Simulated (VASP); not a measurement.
Input of a VASP 6.6.1 run:

Contents of INCAR:

```
SYSTEM = TeWS
ALGO = Normal
DIPOL = 0.5 0.5 0.500
EDIFF = 1E-6
ENCUT = 520
GGA = PE
IDIPOL = 3
ISIF = 2
ISMEAR = 0
IVDW = 12
LASPH = .True.
LCHARG = .True.
LDIPOL = .True.
LELF = .True.
LREAL = .False.
LVACPOTAV = .True.
LVHAR = .True.
LWAVE = .False.
NBANDS = 20
NELM = 60
PREC = Accurate
SIGMA = 0.02
```

KPOINTS

```
k-points
0
Gamma
  9 9 1
  0 0 0
```

The input POSCAR:

```
TeWS
1.0
    3.3296719274      0.0000000000      0.0000000000
   -1.6648359637      2.8835804754      0.0000000000
    0.0000000000      0.0000000000     32.0000000000
W S Te
1 1 1
Direct
    0.0000000000      0.0000000000      0.5044887143
    0.3333333333      0.6666666667      0.5509815337
    0.3333333333      0.6666666667      0.4445297520
```

Potentials or basis: VASP PAW PBE potentials, release 64 (W_sv, S, Te).

The run is started by

```sh
$ cat potpaw_PBE.64/W_sv/POTCAR potpaw_PBE.64/S/POTCAR potpaw_PBE.64/Te/POTCAR > POTCAR
$ mpirun -np 1 vasp_std > vasp.out
```

Problem. Estimate the band gap on the k mesh.

Solution. 1.43 eV, indirect (least direct gap 1.67 eV).

Problem. Predict the largest force.

Solution. 0.015 eV/Å.

Problem. Estimate the ionisation potential of the upper face.

Solution. 5.74 eV.

Forces on the atoms (eV/Å):
```
W    0.000  0.000  0.010
S    0.000  0.000  0.005
Te   0.000  0.000 -0.015
```

Caveat: spin-orbit coupling is left out, which moves the levels of the heavy elements.

Cost: the PBE+D3(BJ) single point behind this (3 atoms in its input) took 1.8 min (wall time) on one MPI rank of Intel Xeon Platinum 8488C (Sapphire Rapids). The host was shared with other jobs, which can slow a run.
